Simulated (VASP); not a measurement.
# CaH20Cl2O10 in VASP: further runs, part 2 of 2

VASP 6.6.1.

### Step 4. Single point, PBE+D3(BJ)

INCAR

```
SYSTEM = CaH20Cl2O10
PREC = Accurate
ENCUT = 520
EDIFF = 1E-7
ISMEAR = -1
SIGMA = 0.02
LREAL = Auto
LASPH = .TRUE.
NELM = 100
ALGO = Normal
ISIF = 2
LWAVE = .FALSE.
LCHARG = .FALSE.
GGA = PE
IVDW = 12
NBANDS = 74
```

KPOINTS

```
Automatic mesh
0
G
  1 1 1
  0 0 0
```

POSCAR

```
CaH20Cl2O10
1.0
    7.3839930000      0.0000000000      0.0000000000
    0.0000000000      7.3839930000      0.0000000000
    0.0000000000      0.0000000000      7.3839930000
O H Ca Cl
10 20 1 2
Direct
    0.4883536591      0.1638544349      0.9264905858
    0.3760431517      1.1092914091      0.2586270057
    0.0781690882      0.8257456365      0.9021135313
    0.7063928690      0.8093588388     -0.1568663459
    0.7286437027      0.1570965736      0.4116471941
    0.1938111263      0.4071916103      0.2168609856
    0.0813922765      0.5932697932      0.5234024463
    0.2166984720      0.4279121066     -0.1360645927
    1.0260708535      0.9052690055      0.2720343857
    0.6491745049      0.4664143100      0.6186354727
    0.6013413068      0.2151816774      0.9657647292
    0.4055258449      0.2461676223      0.8620945334
    0.4053091600      1.1173358371      0.1283858205
    0.2734699234      1.0262062816      0.2890712383
    0.1926599876      0.8739715761      0.8463984189
    0.0781690882      0.8608621379      1.0303503809
    0.7375819560      0.9324629641     -0.1285347914
    0.5919561408      0.8199628575     -0.2218447390
    0.6008537657      0.1271669678      0.4000410076
    0.7442585604      0.2046182872      0.2888951818
    0.0692443777      0.3669965559      0.1900191401
    0.2712082744      0.2948675601      0.2497700093
    0.1239302367      0.5189333197      0.4200843636
    0.2010700714      0.6433510974      0.5656424647
    0.2901140345      0.5372973674     -0.1467092398
    0.2198674890      0.4186352831      0.0089924246
    1.0326662011      0.7974547105      0.3484970801
    0.9275198392      0.9719131641      0.3289006368
    0.5952605860      0.5610785384      0.5334512099
    0.6728608762      0.3539142033      0.5377307373
    0.8911573995      0.5832345724      0.7888550274
    0.4035485949      0.8304449909      0.5800249269
    0.8194076024      0.3625003436      0.0735780763
```

Potentials or basis: VASP PAW PBE potentials, release 64 (O, H, Ca_sv, Cl).

On the command line:

```console
> cat potpaw_PBE.64/O/POTCAR potpaw_PBE.64/H/POTCAR potpaw_PBE.64/Ca_sv/POTCAR potpaw_PBE.64/Cl/POTCAR > POTCAR
> mpirun -np 1 vasp_gam > vasp.out
```

OUTCAR:

```text
SYSTEM = CaH20Cl2O10
   PREC = Accurate
   ENCUT = 520
   EDIFF = 1E-7
   ISMEAR = -1
   LREAL = Auto
   LASPH = .TRUE.
   NELM = 100
   ISIF = 2
   GGA = PE
   IVDW = 12
 IVDW          = 12

 ion  position               nearest neighbor table
   1  0.488  0.164  0.926-  11 0.96  12 0.98
   2  0.376  0.109  0.259-  13 0.99  14 1.00
   3  0.078  0.826  0.902-  16 0.98  15 1.01  31 2.41
   4  0.706  0.809  0.843-  17 0.96  18 0.97  31 2.19
   5  0.729  0.157  0.412-  19 0.97  20 0.98
   6  0.194  0.407  0.217-  21 0.99  22 1.04
   7  0.081  0.593  0.523-  23 0.99  24 1.01  31 2.41
   8  0.217  0.428  0.864-  25 0.98  26 1.07
   9  0.026  0.905  0.272-  28 0.97  27 0.98
  10  0.649  0.466  0.619-  29 1.02  30 1.04  31 2.35
  11  0.601  0.215  0.966-   1 0.96
  12  0.406  0.246  0.862-   1 0.98
  13  0.405  0.117  0.128-   2 0.99
  14  0.273  0.026  0.289-   2 1.00
  15  0.193  0.874  0.846-   3 1.01
  16  0.078  0.861  0.030-   3 0.98
[... 12 lines left out ...]
  29  0.595  0.561  0.533-  10 1.02
  30  0.673  0.354  0.538-  10 1.04
  31  0.891  0.583  0.789-   4 2.19  10 2.35   3 2.41   7 2.41  33 2.71
  32  0.404  0.830  0.580-
  33  0.819  0.363  0.074-  31 2.71

  LATTYP: Found a simple cubic cell.
 ALAT       =     7.3839930000

  Lattice vectors:

 A1 = (   7.3839930000,   0.0000000000,   0.0000000000)
 A2 = (   0.0000000000,   7.3839930000,   0.0000000000)
 A3 = (   0.0000000000,   0.0000000000,   7.3839930000)

Analysis of symmetry for initial positions (statically):
=====================================================================
 Subroutine PRICEL returns:
 Original cell was already a primitive cell.

 Routine SETGRP: Setting up the symmetry group for a
 simple cubic supercell.

 Subroutine GETGRP returns: Found  1 space group operations
 (whereof  1 operations were pure point group operations)
 out of a pool of 48 trial point group operations.

[... 174 lines left out ...]
  Fermi-wavevector in a.u.,A,eV,Ry     =   1.042625  1.970275 14.790434  1.087066
  Thomas-Fermi vector in A             =   2.177298
   LORBIT       =      0    0 simple, 1 ext, 2 COOP (PROOUT), +10 PAW based schemes
   GGA     = PE    functional components
   LHFCALC =     F    Hartree Fock is set to
   AEXX    =    0.0000 exact exchange contribution
   IVDW    =    12    specifies the selected vdW correction
   LEPSILON=     F    determine dielectric tensor
   LRPA    =     F    only Hartree local field effects (RPA)
 non-spin polarized calculation
  energy-cutoff  :      520.00
  volume of cell :      402.60
 maximum number of plane-waves:      5414
 NGX is ok and might be reduce to    54
   NGX = 27   NGY = 27   NGZ = 27

 number of electron     104.0000004 magnetization

 Free energy of the ion-electron system (eV)
  ---------------------------------------------------
  ext. energy  EPLUGINS =         0.00000000
  ---------------------------------------------------
  free energy    TOTEN  =      -159.10180317 eV

  energy without entropy =     -159.10180317  energy(sigma->0) =     -159.10180317

 E-fermi :  -2.2447     XC(G=0):  -6.8048

 val. band max:       -2.7394158632   @ k =   0.0000   0.0000   0.0000
 cond. band min:       1.7302095552   @ k =   0.0000   0.0000   0.0000
 fundamental gap:      4.4696254184
 Fermi energy:        -2.2446559050

 k-point     1 :       0.0000    0.0000    0.0000
  band No.  band energies     occupation
      1     -40.9109      2.00000
      2     -22.7458      2.00000
      3     -22.3810      2.00000
      4     -22.2651      2.00000
      5     -22.1162      2.00000
      6     -21.9938      2.00000
[... 56 lines left out ...]
     63       5.3672      0.00000
     64       5.7365      0.00000
 [bands above 64 left out]

------------------------ aborting loop because EDIFF is reached ----------------------------------------

 Edisp (eV)   -1.50717

 E8    (eV) :    -0.3917

  FORCE on cell =-STRESS in cart. coord.  units (eV):
  Direction    XX          YY          ZZ          XY          YZ          ZX
  --------------------------------------------------------------------------------------
  -------------------------------------------------------------------------------------
  Total       0.52847     0.38070    -0.66664     1.53532    -0.34383     1.29570
  in kB       2.10309     1.51502    -2.65293     6.10994    -1.36830     5.15635
  external pressure =        0.32 kB  Pullay stress =        0.00 kB

 VOLUME and BASIS-vectors are now :
 -----------------------------------------------------------------------------
  energy-cutoff  :      520.00
  volume of cell :      402.60
      direct lattice vectors                 reciprocal lattice vectors
     7.383993000  0.000000000  0.000000000     0.135428081  0.000000000  0.000000000
     0.000000000  7.383993000  0.000000000     0.000000000  0.135428081  0.000000000
     0.000000000  0.000000000  7.383993000     0.000000000  0.000000000  0.135428081

 POSITION                                       TOTAL-FORCE (eV/Angst)
 -----------------------------------------------------------------------------------
      3.60600      1.20990      6.84120        -1.189465     -1.523846     -0.168796
      2.77670      0.80701      1.90970        -0.625199      0.115999      1.284125
      0.57720      6.09730      6.66120         1.075688      0.349663     -0.590163
      5.21600      5.97630      6.22569         0.253294      0.013764      0.510128
      5.38030      1.16000      3.03960         0.072391      0.126792      0.305363
      1.43110      3.00670      1.60130         0.518681     -0.037597      0.464713
[... 25 lines left out ...]
      2.97980      6.13200      4.28290        -0.098155     -0.288269      0.326013
      6.05050      2.67670      0.54330        -0.086970      0.055746     -0.207754
 -----------------------------------------------------------------------------------
    total drift:                               -0.006441     -0.011538     -0.010369

  FREE ENERGIE OF THE ION-ELECTRON SYSTEM (eV)
  ---------------------------------------------------
  free  energy   TOTEN  =      -160.6089697452 eV

  energy  without entropy=     -160.6089697452  energy(sigma->0) =     -160.60896975
```

OSZICAR:

```text
N       E                     dE             d eps       ncg     rms          rms(c)
DAV:   1     0.957780137485E+03    0.95778E+03   -0.57208E+04   156   0.131E+03
DAV:   2    -0.758040611601E+02   -0.10336E+04   -0.10060E+04   190   0.329E+02
DAV:   3    -0.171658338995E+03   -0.95854E+02   -0.95285E+02   192   0.107E+02
DAV:   4    -0.173931235705E+03   -0.22729E+01   -0.22644E+01   208   0.160E+01
DAV:   5    -0.174095396117E+03   -0.16416E+00   -0.16406E+00   232   0.259E+00    0.239E+01
DAV:   6    -0.159412755641E+03    0.14683E+02   -0.54200E+01   184   0.253E+01    0.934E+00
DAV:   7    -0.159229733589E+03    0.18302E+00   -0.26033E+00   176   0.539E+00    0.594E+00
DAV:   8    -0.159109545478E+03    0.12019E+00   -0.65709E-01   200   0.367E+00    0.104E+00
DAV:   9    -0.159093137324E+03    0.16408E-01   -0.10691E-01   192   0.148E+00    0.406E-01
DAV:  10    -0.159100225579E+03   -0.70883E-02   -0.18633E-02   168   0.524E-01    0.196E-01
DAV:  11    -0.159101413847E+03   -0.11883E-02   -0.93615E-04   176   0.140E-01    0.119E-01
DAV:  12    -0.159101840745E+03   -0.42690E-03   -0.12232E-03   160   0.181E-01    0.317E-02
DAV:  13    -0.159101820724E+03    0.20021E-04   -0.17388E-04   224   0.657E-02    0.181E-02
DAV:  14    -0.159101808729E+03    0.11995E-04   -0.55329E-05   160   0.346E-02    0.104E-02
DAV:  15    -0.159101804991E+03    0.37379E-05   -0.77295E-06   192   0.150E-02    0.553E-03
DAV:  16    -0.159101803341E+03    0.16496E-05   -0.62510E-06   152   0.112E-02    0.354E-03
DAV:  17    -0.159101803154E+03    0.18741E-06   -0.87890E-07   208   0.551E-03    0.131E-03
DAV:  18    -0.159101803174E+03   -0.20169E-07   -0.39996E-07   168   0.284E-03
   1 F= -.16060897E+03 E0= -.16060897E+03  d E =-.197690E-10
```

It took 32 s on 1 thread of AMD EPYC 9R45 (Zen 5), shared host; peak memory 0.37 GiB.

What came out:

```yaml
Free_energy: -160.6090 eV
Pressure: 0.0 GPa
Largest_force: 1.952 eV/Å
Band_gap_on_the_k_mesh: 4.47 eV, direct
Dispersion_energy_per_atom: -0.046 eV
```

Forces on the atoms (eV/Å):
```
O   -1.189 -1.524 -0.169
O   -0.625  0.116  1.284
O    1.076  0.350 -0.590
O    0.253  0.014  0.510
O    0.072  0.127  0.305
O    0.519 -0.038  0.465
O    0.216  0.215  0.077
O    0.150  0.208  1.675
O    0.200 -0.059 -0.109
O   -0.180 -0.034 -1.944
H    0.628  1.161 -0.106
H    0.461  0.431  0.133
H   -0.020 -0.448 -0.808
H    0.673  0.246 -0.467
H   -0.844 -0.441  0.235
H   -0.179  0.109  0.325
H    0.262  0.490  0.199
H   -1.055  0.046 -0.698
H   -0.852 -0.780  0.269
H    0.607  0.524 -0.321
H   -0.207 -0.214  0.081
H   -0.468  0.222 -0.079
H   -0.214 -0.306 -0.264
H   -0.242  0.395 -0.117
H    0.128  0.063 -0.496
H   -0.227  0.036 -1.452
H    0.323 -0.420  0.209
H   -0.386  0.500 -0.028
H    0.325 -0.935  1.145
H   -0.040  0.901  0.734
Ca   1.022 -0.720 -0.116
Cl  -0.098 -0.288  0.326
Cl  -0.087  0.056 -0.208
```

Stress tensor (GPa, compression positive):
```
 0.21  0.61  0.52
 0.61  0.15 -0.14
 0.52 -0.14 -0.27
```

Levels at points of the mesh, in eV from the valence-band top:
| k point | band 50 | band 51 | band 52 | band 53 | band 54 | band 55 |
| --- | --- | --- | --- | --- | --- | --- |
| (0.00, 0.00, 0.00) | -0.10 | -0.06 | 0.00 | 4.47 | 6.64 | 6.73 |
